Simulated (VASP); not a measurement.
Calculation: PBE GGA, VASP's PBE PAW potentials (set 64) (plane waves; VASP).

Input for VASP

File KPOINTS:
```
Automatic mesh
0
gamma
  1 1 1
```

### POSCAR
```
La36FO53
1
   11.8208521095     0.0000000000     0.0000000000
   -5.9104260547    10.2371572038     0.0000000000
    0.0000000000     0.0000000000    12.3173448209
La O F
36 53 1
Direct
  0.2224204050   0.1100896840   0.3761268123
  0.1105099845   0.2251081547   0.1260909613
  0.2217854479   0.1098306040   0.8776752121
  0.1103835033   0.2212756590   0.6242294879
  0.2099825399   0.4384585524   0.3787476440
  0.1105779256   0.5522593420   0.1261942140
  0.2208203316   0.4440265599   0.8743180655
  0.1103114928   0.5561409822   0.6242191230
  0.2226029181   0.7793524033   0.3760947044
  0.1113739128   0.8891359928   0.1241417405
  0.2218250600   0.7786135929   0.8777991718
  0.1110770969   0.8888013125   0.6226173459
  0.5542409493   0.1105850124   0.3761514514
  0.4448478401   0.2233637569   0.1246698257
  0.5546599355   0.1108247655   0.8783494392
  0.4434533498   0.2208270561   0.6245291461
  0.5606644727   0.4401091148   0.3807196851
  0.4452228555   0.5558853480   0.1129193325
  0.5562795249   0.4441247693   0.8742080832
  0.4447346262   0.5559894963   0.6225933712
  0.5601668798   0.7871913571   0.3806577937
  0.4448943875   0.8883509288   0.1246201718
  0.5560845855   0.7789621210   0.8743645256
  0.4434466381   0.8894517777   0.6245858291
  0.8900197205   0.1138131786   0.3743568877
  0.7805519024   0.2237689681   0.1263090260
  0.8893293739   0.1109972801   0.8776762467
  0.7786912056   0.2226809909   0.6252420894
  0.8901235573   0.4432198489   0.3742904562
  0.7757102249   0.5557347869   0.1242497546
  0.8891995539   0.4450069711   0.8776470485
  0.7788394199   0.5568161164   0.6238652564
  0.8890138369   0.7780950640   0.3758366070
  0.7755307804   0.8867821550   0.1241678113
  0.8897079906   0.7782333357   0.8770376150
  0.7787245708   0.8887861561   0.6240608136
  0.2226410155   0.1119891522   0.1764830311
  0.1126718873   0.2190179846   0.3237030864
  0.0001492490   0.9993307753   0.9986955479
  0.2224924221   0.1119200958   0.6764227089
  0.1113174477   0.2208686152   0.8225549917
  0.9999354490   0.9995985728   0.5010337505
  0.2321437185   0.4494474071   0.1816503626
  0.1128946020   0.5606625590   0.3239237580
  0.0021025415   0.3345488022   0.9994780826
  0.2225868079   0.4447437460   0.6765212706
  0.1109840685   0.5573060063   0.8224077545
  0.0040544213   0.3355202841   0.4976204311
  0.2226739525   0.7776231753   0.1764792506
  0.1103934304   0.8886593390   0.3229451039
  0.9997326790   0.6673442708   0.9988306906
  0.2224602280   0.7774223735   0.6765012366
  0.1111010063   0.8888110261   0.8223051436
  0.0002079645   0.6672833109   0.5015501010
  0.5552364693   0.1110501937   0.1764295606
  0.4445669327   0.2222242615   0.3230083007
  0.3328445496   0.9999590636   0.9994579787
  0.5571944204   0.1121012605   0.6754824688
  0.4440415915   0.2212356869   0.8225106332
  0.3331237800   0.9999710850   0.5018022905
  0.5530681181   0.4467980649   0.1817116153
  0.3356043248   0.3370085847   0.0003485218
  0.5560642653   0.4441024498   0.6761901442
  0.4446717892   0.5557547702   0.8229452393
  0.3359861633   0.3383753226   0.4971572272
  0.5527626935   0.7728379164   0.1813216002
  0.4446464105   0.8894127170   0.3228971887
  0.3348806152   0.6650629726   0.0001801795
  0.5561669337   0.7789488209   0.6764887394
  0.4440823202   0.8898268237   0.8226889305
  0.3366284937   0.6647098867   0.4972336288
  0.8863789990   0.1061512080   0.1763571033
  0.7730485715   0.2198638266   0.3246758162
  0.6650437164   0.9971615327   0.0001270319
  0.8872110035   0.1100031318   0.6760546799
  0.7764565286   0.2214040959   0.8238723154
  0.6630954949   0.9936967656   0.4959399031
  0.8865791966   0.4471955751   0.1766871701
  0.7782747238   0.5559773481   0.3237161574
  0.6653831799   0.3347364083   0.9999119340
  0.8871891543   0.4439118977   0.6760310646
  0.7786396591   0.5560962755   0.8224984852
  0.6635672355   0.3363571963   0.4956605613
  0.8883045997   0.7777371604   0.1770692308
  0.7782773982   0.8894242126   0.3235153402
  0.6636982635   0.6650027117   0.9998902531
  0.8879710780   0.7773896900   0.6765250387
  0.7784266737   0.8892731911   0.8228582841
  0.6610390219   0.6639460959   0.4965620474
  0.4447779402   0.5557451048   0.3246082844
```

**INCAR**
```
SYSTEM = La36FO53
PREC = Normal; ENCUT = 400; LREAL = Auto
LASPH = T; ISYM = 0
EDIFF = 1E-6; NELM = 100; NELMIN = 4
ALGO = Fast; LMAXMIX = 6
ISMEAR = 0; SIGMA = 0.05
GGA = PE
ISPIN = 2; NUPDOWN = 1
LWAVE = T; LCHARG = F; LORBIT = 11
LHYPERFINE = T
```

POTCAR, in this order: La O F (PBE.64 set). Program: vasp_gam. Read from the step before: WAVECAR. The INCAR's line for the spin-polarised start is left out here.

What VASP printed:

OSZICAR:
```
       N       E                     dE             d eps       ncg     rms          rms(c)
DAV:   1    -0.749877065346E+03   -0.74988E+03   -0.21162E-04  3040   0.534E-02    0.122E-02
RMM:   2    -0.749877055565E+03    0.97811E-05   -0.77612E-05  2807   0.225E-02    0.884E-03
RMM:   3    -0.749877052193E+03    0.33721E-05   -0.96685E-05  2921   0.164E-02    0.607E-03
RMM:   4    -0.749877052508E+03   -0.31522E-06   -0.15068E-05  2844   0.724E-03    0.379E-03
RMM:   5    -0.749877053082E+03   -0.57361E-06   -0.10926E-05  2381   0.771E-03    0.190E-03
RMM:   6    -0.749877053816E+03   -0.73438E-06   -0.76197E-06  2120   0.567E-03
   1 F= -.74987705E+03 E0= -.74987705E+03  d E =-.443702E-06  mag=     1.0000
```

OUTCAR:
```
------------------------ aborting loop because EDIFF is reached ----------------------------------------
  FORCE on cell =-STRESS in cart. coord.  units (eV):
  Direction    XX          YY          ZZ          XY          YZ          ZX
  --------------------------------------------------------------------------------------
  Total      -30.4512476    -30.6755400    -27.5597459     -0.2507451     -0.0251981      0.0016693
  in kB      -32.7318398    -32.9729302    -29.6237842     -0.2695242     -0.0270852      0.0017944
  external PRESSURE =     -31.7761847 kB  Pullay stress =       0.0000000 kB
  volume of cell :     1490.55
      direct lattice vectors                 reciprocal lattice vectors
    11.820852110  0.000000000  0.000000000     0.084596270  0.048841684  0.000000000
    -5.910426055 10.237157204  0.000000000     0.000000000  0.097683369  0.000000000
     0.000000000  0.000000000 12.317344821     0.000000000  0.000000000  0.081186328
 POSITION                                       TOTAL-FORCE (eV/Angst)
 -----------------------------------------------------------------------------------
      1.97852      1.12701      4.63288        -0.038417      0.095575     -0.025594
     -0.02416      2.30447      1.55311        -0.065904      0.076219      0.049928
      1.97255      1.12435     10.81063        -0.077519      0.062256     -0.029420
     -0.00301      2.26523      7.68885         0.007664      0.033045     -0.013791
     -0.10930      4.48857      4.66517        -0.103847     -0.088437     -0.040833
     -1.95696      5.65357      1.55438         0.033961     -0.095510      0.040840
     -0.01410      4.54557     10.76928        -0.000863     -0.018712      0.011852
     -1.98305      5.69330      7.68872         0.023443     -0.038532     -0.015732
     -1.97495      7.97835      4.63249         0.041713     -0.067541     -0.030951
     -3.93864      9.10222      1.52910        -0.013488      0.000108     -0.004297
     -1.97978      7.97079     10.81216        -0.000068     -0.087831     -0.029266
     -3.94017      9.09880      7.66899        -0.015331      0.009877      0.053492
      5.89800      1.13208      4.63319         0.002140      0.013194      0.000022
      3.93831      2.28661      1.53560        -0.040718      0.038619      0.008145
      5.90153      1.13453     10.81893         0.087952      0.051418     -0.019050
      3.93681      2.26064      7.69254        -0.020878      0.043299     -0.006302
      4.02630      4.50547      4.68946         0.027244     -0.042593     -0.001394
      1.97739      5.69069      1.39087        -0.050941     -0.042067     -0.016303
      3.95073      4.54658     10.76792        -0.028636     -0.029574     -0.001018
      1.97101      5.69175      7.66870        -0.071022     -0.069053      0.014706
      1.96901      8.05860      4.68869         0.023994      0.066551     -0.010335
      0.00850      9.09419      1.53499         0.009962     -0.037102     -0.000708
      1.96940      7.97436     10.76985        -0.026227     -0.003154      0.002151
     -0.01512      9.10546      7.69324         0.032401     -0.013204     -0.002355
      9.84811      1.16512      4.61108         0.046459      0.050922     -0.022125
      7.90422      2.29076      1.55579         0.100934      0.048132      0.007859
      9.85659      1.13630     10.81064        -0.008067      0.043272      0.013984
      7.88865      2.27962      7.70132         0.010418      0.014871      0.012119
      7.90240      4.53731      4.61026         0.066749     -0.014236     -0.000912
      5.88493      5.68914      1.53043         0.034366     -0.026878      0.029225
      7.88092      4.55561     10.81028         0.025733     -0.030684      0.009141
      5.91553      5.70021      7.68436         0.050286     -0.062806     -0.028504
      5.91003      7.96548      4.62931        -0.049515     -0.012483     -0.006520
      3.92617      9.07813      1.52942        -0.008440      0.052917      0.034930
      5.91742      7.96690     10.80277         0.027333      0.011060     -0.013874
      3.95208      9.09864      7.68677        -0.020824      0.076159     -0.042367
      1.96990      1.14645      2.17380         0.010968     -0.030843     -0.030947
      0.03739      2.24212      3.98716         0.072683     -0.037646      0.048983
     -5.90471     10.23031     12.30128         0.005640     -0.026530     -0.036066
      1.96855      1.14574      8.33173         0.006950     -0.044757      0.013218
      0.01044      2.26107     10.13169        -0.021659     -0.004943      0.003473
      5.91204     10.23305      6.17141         0.037083     -0.026417      0.038795
      0.08771      4.60106      2.23745         0.062337      0.043579     -0.019014
     -1.97924      5.73959      3.98988         0.002536      0.096747      0.043661
     -1.95247      3.42483     12.31092         0.000337      0.004756     -0.009093
      0.00254      4.55291      8.33295        -0.030609     -0.006164     -0.008541
     -1.98199      5.70523     10.12988         0.002883     -0.010611      0.004956
     -1.93514      3.43477      6.12936        -0.025627     -0.016356      0.054334
     -1.96389      7.96065      2.17376        -0.020465      0.015732     -0.028501
     -3.94741      9.09735      3.97783        -0.032446     -0.031544     -0.005700
      7.87340      6.83171     12.30294        -0.014689      0.022707     -0.033486
     -1.96523      7.95860      8.33270        -0.015194      0.028348      0.013280
     -3.93994      9.09890     10.12862        -0.021444     -0.006807     -0.026607
     -3.94147      6.83108      6.17777        -0.002492      0.045421      0.025078
      5.90701      1.13684      2.17314         0.021593      0.013665     -0.020361
      3.94172      2.27494      3.97860         0.019231      0.033293      0.009531
     -1.97568     10.23674     12.31067        -0.000891     -0.003757     -0.026685
      5.92395      1.14760      8.32015         0.011041     -0.001108      0.028984
      3.94135      2.26482     10.13115        -0.004449      0.018229      0.009474
     -1.97245     10.23686      6.18087        -0.005956     -0.012646     -0.005085
      3.89697      4.57394      2.23820         0.012783     -0.051832     -0.014372
      1.97526      3.45001      0.00429         0.023405      0.004395     -0.034598
      3.94832      4.54635      8.32887         0.003802     -0.024694      0.007770
      1.97165      5.68935     10.13650         0.002764      0.009931     -0.013322
      1.97170      3.46400      6.12366         0.029245     -0.005485      0.032267
      1.96632      7.91166      2.23340        -0.041470      0.038538      0.006797
     -0.00071      9.10506      3.97724         0.042622     -0.019568      0.009906
      0.02777      6.80835      0.00222         0.014931      0.024422     -0.040339
      1.97045      7.97422      8.33255        -0.029487      0.015816      0.007083
     -0.00982      9.10930     10.13334         0.013966     -0.026707      0.000667
      0.05052      6.80474      6.12460        -0.000792      0.039103      0.024295
      9.85036      1.08669      2.17225        -0.015483     -0.088220     -0.047387
      7.83860      2.25078      3.99914        -0.101994     -0.050157     -0.008009
      1.96773     10.20810      0.00156        -0.011182     -0.030413     -0.013373
      9.83742      1.12612      8.32720        -0.013977      0.037438      0.024665
      7.86979      2.26655     10.14792         0.016693      0.021029     -0.017717
      1.96518     10.17263      6.10866        -0.026672      0.013696      0.036268
      7.83701      4.57801      2.17632        -0.098359      0.031695     -0.053982
      5.91381      5.69163      3.98732         0.016988     -0.003843      0.010957
      5.88696      3.42675     12.31626        -0.030238      0.008286     -0.008051
      7.86362      4.54440      8.32691         0.025259     -0.039004      0.024091
      5.91742      5.69284     10.13100        -0.007195      0.010231      0.000219
      5.85592      3.44334      6.10522         0.001534     -0.031087      0.040556
      5.90376      7.96182      2.18102         0.068138      0.025681     -0.010424
      3.94303      9.10518      3.98485        -0.021079     -0.010593      0.021810
      3.91503      6.80774     12.31599         0.008859      0.005312     -0.009609
      5.90187      7.95826      8.33299         0.047841      0.035117      0.014776
      3.94568      9.10363     10.13543         0.015456     -0.009170     -0.011428
      3.88984      6.79692      6.11633         0.000537      0.005494      0.034387
      1.97296      5.68925      3.99831        -0.016300     -0.004857      0.015670
 -----------------------------------------------------------------------------------
    total drift:                                0.000738     -0.000038      0.048733
  FREE ENERGIE OF THE ION-ELECTRON SYSTEM (eV)
  ---------------------------------------------------
  free  energy   TOTEN  =      -749.8770538164 eV

...
```
(Selected blocks of OUTCAR.)

OUTCAR:
```
 val. band max:        9.4144546110   @ k =   0.0000   0.0000   0.0000

 cond. band min:       9.6832703047   @ k =   0.0000   0.0000   0.0000


 Fermi energy:         9.5807647110

 spin component 1

 k-point     1 :       0.0000    0.0000    0.0000
  band No.  band energies     occupation
      1     -24.0194      1.00000
      2     -23.9511      1.00000
      3     -23.9327      1.00000
      4     -23.9043      1.00000
      5     -23.8925      1.00000
      6     -23.8711      1.00000
      7     -23.8570      1.00000
      8     -23.8517      1.00000
      9     -23.8500      1.00000
     10     -23.8311      1.00000
     11     -23.8282      1.00000
     12     -23.8214      1.00000
     13     -23.8083      1.00000
     14     -23.7926      1.00000
     15     -23.7883      1.00000
     16     -23.7857      1.00000
     17     -23.7834      1.00000
     18     -23.7742      1.00000
     19     -23.7692      1.00000
     20     -23.7675      1.00000
     21     -23.7639      1.00000
     22     -23.7547      1.00000
     23     -23.7530      1.00000
     24     -23.7456      1.00000
     25     -23.7445      1.00000
     26     -23.7346      1.00000
     27     -23.7274      1.00000
     28     -23.7258      1.00000
     29     -23.7119      1.00000
     30     -23.7058      1.00000
     31     -23.7029      1.00000
     32     -23.6996      1.00000
     33     -23.6881      1.00000
     34     -23.6860      1.00000
     35     -23.6782      1.00000
     36     -23.6647      1.00000
     37     -17.1743      1.00000
     38     -11.5230      1.00000
     39     -11.4616      1.00000
     40     -11.4527      1.00000
     41     -11.4476      1.00000
     42     -11.4208      1.00000
     43     -11.4103      1.00000
     44     -11.3986      1.00000
     45     -11.3905      1.00000
     46     -11.3867      1.00000
     47     -11.3791      1.00000
     48     -11.3677      1.00000
     49     -11.3345      1.00000
...
```

This is a single-point run at fixed atoms and cell: its electronic loop converged, but forces of up to 0.14 eV/Å remain. The "val. band max" in the output is the level of the unpaired electron, not the host's valence band edge. At this cut-off the stress carries a Pulay error, which pulls relaxed volumes low.  The supercell is sampled at Γ alone, which is coarse: total energies, pressure and levels can be off, energies of defects by several tenths of an eV. The run has a spin-polarised start.

The cell is a neutral supercell of trigonal La2O3 (P-3m1) with one O replaced by F.
